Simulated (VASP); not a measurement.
# GaC3H9 in VASP: relaxation of the atoms with PBE+D3(BJ)

Aim: the relaxation of the atoms of GaC3H9 with PBE+D3(BJ).

All numbers are computed with VASP 6.6.1; they aren't measurements. Logs are shortened: lines on timing, memory, paths and dates and some standing lists are left out, and cuts for length are marked.

## Step 1: The molecule as given

The cell holds a molecule in a box, 13 atoms: a = 15.358 Å, b = 15.858 Å, c = 16.358 Å, α = 90.00°, β = 90.00°, γ = 90.00°.

## Step 2: Relaxation of the atoms, PBE+D3(BJ)

Contents of INCAR:

```
PREC     = Accurate       # precision mode
ENCUT    = 400            # plane-wave cutoff, eV
EDIFF    = 1E-7           # SCF threshold, eV
ISMEAR   = 0              # smearing method
SIGMA    = 0.01           # smearing width, eV
LREAL    = F              # projectors in reciprocal space
LASPH    = T              # aspherical terms in the spheres
NELM     = 80             # most SCF steps
ALGO     = Normal         # electronic algorithm
ISIF     = 2              # what is computed and relaxed
LWAVE    = F              # write WAVECAR
LCHARG   = F              # write CHGCAR
GGA      = PE             # functional
IVDW     = 12             # dispersion correction
IBRION   = 2              # ionic algorithm
NSW      = 120            # ionic steps
EDIFFG   = -0.03          # ionic threshold
ISYM     = 0
```

Contents of KPOINTS:

```
Automatic mesh
0
Gamma
  1 1 1
```

Contents of POSCAR:

```
GaH9C3
1.0
   15.3575586442      0.0000000000      0.0000000000
    0.0000000000     15.8575586442      0.0000000000
    0.0000000000      0.0000000000     16.3575586442
Ga C H
1 3 9
Selective dynamics
Direct
    0.5011845481      0.5029009638      0.4996492373  F F F
    0.5511731089      0.4163964525      0.5797349136  T T T
    0.3935797611      0.5709329492      0.5327311253  T T T
    0.5561617889      0.5219372686      0.3872128487  T T T
    0.6056003446      0.3813368397      0.5532806938  T T T
    0.5744629525      0.4472414977      0.6354239118  T T T
    0.5013668679      0.3709187530      0.5982379358  T T T
    0.3861153496      0.6275199776      0.4951761775  T T T
    0.3342712332      0.5333935454      0.5257626535  T T T
    0.3970344875      0.5904631497      0.5967799652  T T T
    0.5097775541      0.5073578877      0.3384628096  T T T
    0.6138850746      0.4827099560      0.3780735717  T T T
    0.5753869289      0.5878806752      0.3794741562  T T T
```

Potentials or basis: VASP PAW PBE potentials, release 64 (Ga_d, C, H).

Started as:

```sh
$ cat potpaw_PBE.64/Ga_d/POTCAR potpaw_PBE.64/C/POTCAR potpaw_PBE.64/H/POTCAR > POTCAR
$ mpirun -np 1 vasp_gam > vasp.out
```

OUTCAR:

```text
PREC = Accurate
   ENCUT = 400
   EDIFF = 1E-7
   ISMEAR = 0
   LREAL = F
   LASPH = T
   NELM = 80
   ISIF = 2
   GGA = PE
   IVDW = 12
   IBRION = 2
   NSW = 120
   EDIFFG = -0.03
   ISYM = 0
 IVDW          = 12

 ion  position               nearest neighbor table
   1  0.501  0.503  0.500-   4 2.05   2 2.05   3 2.05
   2  0.551  0.416  0.580-   5 1.09   7 1.09   6 1.09   1 2.05
   3  0.394  0.571  0.533-   8 1.09  10 1.09   9 1.09   1 2.05
   4  0.556  0.522  0.387-  12 1.09  13 1.09  11 1.09   1 2.05
   5  0.606  0.381  0.553-   2 1.09
   6  0.574  0.447  0.635-   2 1.09
   7  0.501  0.371  0.598-   2 1.09
   8  0.386  0.628  0.495-   3 1.09
   9  0.334  0.533  0.526-   3 1.09
  10  0.397  0.590  0.597-   3 1.09
  11  0.510  0.507  0.338-   4 1.09
  12  0.614  0.483  0.378-   4 1.09
  13  0.575  0.588  0.379-   4 1.09

IMPORTANT INFORMATION: All symmetrisations will be switched off!
NOSYMM: (Re-)initialisation of all symmetry stuff for point group C_1.

----------------------------------------------------------------------------------------

                                     Primitive cell

  volume of cell :    3983.6117

  direct lattice vectors                    reciprocal lattice vectors
    15.357558644  0.000000000  0.000000000     0.065114516  0.000000000  0.000000000
     0.000000000 15.857558644  0.000000000     0.000000000  0.063061410  0.000000000
     0.000000000  0.000000000 16.357558644     0.000000000  0.000000000  0.061133817

  length of vectors
    15.357558644 15.857558644 16.357558644     0.065114516  0.063061410  0.061133817

  position of ions in fractional coordinates (direct lattice)
     0.501184548  0.502900964  0.499649237
     0.551173109  0.416396453  0.579734914
     0.393579761  0.570932949  0.532731125
     0.556161789  0.521937269  0.387212849
     0.605600345  0.381336840  0.553280694
     0.574462952  0.447241498  0.635423912
     0.501366868  0.370918753  0.598237936
     0.386115350  0.627519978  0.495176177
     0.334271233  0.533393545  0.525762654
     0.397034488  0.590463150  0.596779965
     0.509777554  0.507357888  0.338462810
     0.613885075  0.482709956  0.378073572
     0.575386929  0.587880675  0.379474156

  ion indices of the primitive-cell ions
   primitive index   ion index
                 1           1
                 2           2
                 3           3
                 4           4
                 5           5
                 6           6
                 7           7
                 8           8
                 9           9
                10          10
                11          11
                12          12
                13          13

----------------------------------------------------------------------------------------

 KPOINTS: Automatic mesh

Automatic generation of k-mesh.
 Grid dimensions read from file:
 generate k-points for:    1    1    1

 Generating k-lattice:

  Cartesian coordinates                     Fractional coordinates (reciprocal lattice)
     0.065114516  0.000000000  0.000000000     1.000000000  0.000000000  0.000000000
     0.000000000  0.063061410  0.000000000     0.000000000  1.000000000  0.000000000
     0.000000000  0.000000000  0.061133817     0.000000000  0.000000000  1.000000000

  Length of vectors
     0.065114516  0.063061410  0.061133817

  Shift w.r.t. Gamma in fractional coordinates (k-lattice)
     0.000000000  0.000000000  0.000000000

 Subroutine IBZKPT returns following result:
 ===========================================

 Found      1 irreducible k-points:

 Following reciprocal coordinates:
            Coordinates               Weight
  0.000000  0.000000  0.000000      1.000000
   k-points           NKPTS =      1   k-points in BZ     NKDIM =      1   number of bands    NBANDS=     24
   number of dos      NEDOS =    301   number of ions     NIONS =     13
   total plane-waves  NPLWV = ******
   dimension x,y,z NGX =   100 NGY =  108 NGZ =  108
   dimension x,y,z NGXF=   200 NGYF=  216 NGZF=  216
   ions per type =               1   3   9
   NGX,Y,Z   is equivalent  to a cutoff of  10.83, 11.32, 10.98 a.u.
   NGXF,Y,Z  is equivalent  to a cutoff of  21.65, 22.64, 21.95 a.u.
 SYSTEM =  unknown system
   PREC   = accura    normal or accurate (medium, high low for compatibility)
   ISTART =      0    job   : 0-new  1-cont  2-samecut
   ICHARG =      2    charge: 1-file 2-atom 10-const
   ISPIN  =      1    spin polarized calculation?
   LNONCOLLINEAR =      F non collinear calculations
   LSORBIT =      F    spin-orbit coupling
   LASPH  =      T    aspherical Exc in radial PAW
   ENCUT  =  400.0 eV  29.40 Ry    5.42 a.u.  25.04 25.86 26.68*2*pi/ulx,y,z
   NELM   =     80;   NELMIN=  2; NELMDL= -5     # of ELM steps
   EDIFF  = 0.1E-06   stopping-criterion for ELM
   LREAL  =      F    real-space projection
   EDIFFG = -.3E-01   stopping-criterion for IOM
   NSW    =    120    number of steps for IOM
   IBRION =      2    ionic relax: 0-MD 1-quasi-New 2-CG
   NFREE  =      1    steps in history (QN), initial steepest desc. (CG)
   ISIF   =      2    stress and relaxation
   ISYM   =      0    0-nonsym 1-usesym 2-fastsym
   POTIM  = 0.5000    time-step for ionic-motion
   TEBEG  =    0.0;   TEEND  =   0.0 temperature during run
   PSTRESS=    0.0 pullay stress
   NELECT =      34.0000    total number of electrons
   NUPDOWN=      -1.0000    fix difference up-down
   EMIN   =  10.00;   EMAX   =-10.00  energy-range for DOS
   EFERMI =   0.00;   METHOD = LEGACY
   ISMEAR =     0;   SIGMA  =   0.01  broadening in eV -4-tet -1-fermi 0-gaus
   EFERMI_NEDOS =   21; number of points for ismear=-14 and -15
   IALGO  =     38    algorithm
   IMIX   =      4    mixing-type and parameters
     AMIX     =   0.40;   BMIX     =  1.00
     AMIX_MAG =   1.60;   BMIX_MAG =  1.00
  volume/ion in A,a.u.               =     306.43      2067.90
  Fermi-wavevector in a.u.,A,eV,Ry     =   0.334561  0.632229  1.522916  0.111931
  Thomas-Fermi vector in A             =   1.233365
   LORBIT       =      0    0 simple, 1 ext, 2 COOP (PROOUT), +10 PAW based schemes
   GGA     = PE    functional components
   LHFCALC =     F    Hartree Fock is set to
   AEXX    =    0.0000 exact exchange contribution
   IVDW    =    12    specifies the selected vdW correction
   LEPSILON=     F    determine dielectric tensor
   LRPA    =     F    only Hartree local field effects (RPA)
 conjugate gradient relaxation of ions
 non-spin polarized calculation
 Gauss-broadening in eV      SIGMA  =   0.01
  energy-cutoff  :      400.00
  volume of cell :     3983.61
 maximum number of plane-waves:     36197
   NGX = 51   NGY = 51   NGZ = 53

--------------------------------------- Ionic step        1  -------------------------------------------

 number of electron      33.9999987 magnetization

 Free energy of the ion-electron system (eV)
  ---------------------------------------------------
  ext. energy  EPLUGINS =         0.00000000
  ---------------------------------------------------
  free energy    TOTEN  =       -62.27584882 eV

  energy without entropy =      -62.27584882  energy(sigma->0) =      -62.27584882

------------------------ aborting loop because EDIFF is reached ----------------------------------------

 Edisp (eV)   -0.20599

 E8    (eV) :    -0.0670

  FORCE on cell =-STRESS in cart. coord.  units (eV):
  Direction    XX          YY          ZZ          XY          YZ          ZX
  --------------------------------------------------------------------------------------
  -------------------------------------------------------------------------------------
  Total      -1.94019    -1.50134    -2.67716     1.25198     0.90531     0.70707
  in kB      -0.78033    -0.60383    -1.07673     0.50353     0.36411     0.28438
  external pressure =       -0.82 kB  Pullay stress =        0.00 kB
[... 130 lines left out ...]
  FREE ENERGIE OF THE ION-ELECTRON SYSTEM (eV)
  ---------------------------------------------------
  free  energy   TOTEN  =       -62.5123885403 eV

  energy  without entropy=      -62.5123885403  energy(sigma->0) =      -62.51238854

[... ionic steps 4 to 13 ...]

--------------------------------------- Ionic step       14  -------------------------------------------

 number of electron      33.9999994 magnetization

------------------------ aborting loop because EDIFF is reached ----------------------------------------

 Edisp (eV)   -0.21219

 E8    (eV) :    -0.0689
[... 91 lines left out ...]
  energy  without entropy=      -62.5825429868  energy(sigma->0) =      -62.58254299

--------------------------------------- Ionic step       16  -------------------------------------------

 number of electron      33.9999993 magnetization

 Free energy of the ion-electron system (eV)
  ---------------------------------------------------
  ext. energy  EPLUGINS =         0.00000000
  ---------------------------------------------------
  free energy    TOTEN  =       -62.37041541 eV

  energy without entropy =      -62.37041541  energy(sigma->0) =      -62.37041541

 E-fermi :  -5.9819     XC(G=0):  -0.4784

 val. band max:       -6.0732973516   @ k =   0.0000   0.0000   0.0000
 cond. band min:      -1.2418791568   @ k =   0.0000   0.0000   0.0000
 fundamental gap:      4.8314181948
 Fermi energy:        -5.9819347836

 k-point     1 :       0.0000    0.0000    0.0000
  band No.  band energies     occupation
      1     -18.4794      2.00000
      2     -18.2226      2.00000
      3     -18.2204      2.00000
      4     -18.1971      2.00000
      5     -18.1867      2.00000
      6     -16.5374      2.00000
[... 60 lines left out ...]
  FREE ENERGIE OF THE ION-ELECTRON SYSTEM (eV)
  ---------------------------------------------------
  free  energy   TOTEN  =       -62.5826486887 eV

  energy  without entropy=      -62.5826486887  energy(sigma->0) =      -62.58264869

 reached required accuracy - stopping structural energy minimisation
```

Run time: 30 min. Hardware: 1 thread of AMD EPYC 9R45 (Zen 5), shared host; peak memory 1.7 GiB.

What came out:

```yaml
Free_energy: -62.5826 eV
Energy_gained_by_relaxing: 7.8 meV/atom
Ionic_steps: 16
Gap_between_the_frontier_levels: 4.83 eV
Dispersion_energy_per_atom: -0.016 eV
```

Step by step:
| step | energy change (eV) | largest force (eV/Å) | pressure (GPa) |
| --- | --- | --- | --- |
| 1 | 0.0000 | 0.7960 | -0.08 |
| 2 | -0.0087 | 0.6442 | -0.15 |
| 3 | -0.0305 | 0.2884 | -0.12 |
| 4 | -0.0490 | 0.2162 | -0.10 |
| 5 | -0.0640 | 0.5062 | -0.06 |
| 6 | -0.0716 | 0.3684 | -0.06 |
| 7 | -0.0798 | 0.2164 | -0.03 |
| 8 | -0.0840 | 0.1945 | -0.03 |
| 9 | -0.0936 | 0.1283 | -0.04 |
| 10 | -0.0997 | 0.1361 | -0.04 |
| 11 | -0.0999 | 0.1103 | -0.04 |
| 12 | -0.1005 | 0.0727 | -0.05 |
| 13 | -0.1006 | 0.0477 | -0.04 |
| 14 | -0.1007 | 0.0341 | -0.04 |
| 15 | -0.1007 | 0.0429 | -0.04 |
| 16 | -0.1008 | 0.0206 | -0.04 |

Final structure:
```cif
data_structure
_symmetry_space_group_name_H-M 'P 1'
_symmetry_Int_Tables_number 1
_cell_length_a 15.3576
_cell_length_b 15.8576
_cell_length_c 16.3576
_cell_angle_alpha 90.000
_cell_angle_beta 90.000
_cell_angle_gamma 90.000
_cell_volume 3983.61
loop_
_atom_site_label
_atom_site_type_symbol
_atom_site_fract_x
_atom_site_fract_y
_atom_site_fract_z
_atom_site_occupancy
Ga1 Ga 0.50118 0.50290 0.49965 1
C1 C 0.54975 0.41905 0.57668 1
C2 C 0.39751 0.56927 0.53160 1
C3 C 0.55477 0.52093 0.39112 1
H1 H 0.60460 0.38377 0.55037 1
H2 H 0.57249 0.45075 0.63271 1
H3 H 0.49915 0.37392 0.59563 1
H4 H 0.38934 0.62591 0.49366 1
H5 H 0.33848 0.53034 0.52444 1
H6 H 0.40064 0.58812 0.59625 1
H7 H 0.50735 0.50676 0.34247 1
H8 H 0.61280 0.48162 0.38152 1
H9 H 0.57324 0.58761 0.38360 1
```

Caveat: the cutoff is under 1.25 times the usual one of these potentials, so pressure, stress and relaxed cells hold a basis-set (Pulay) error.
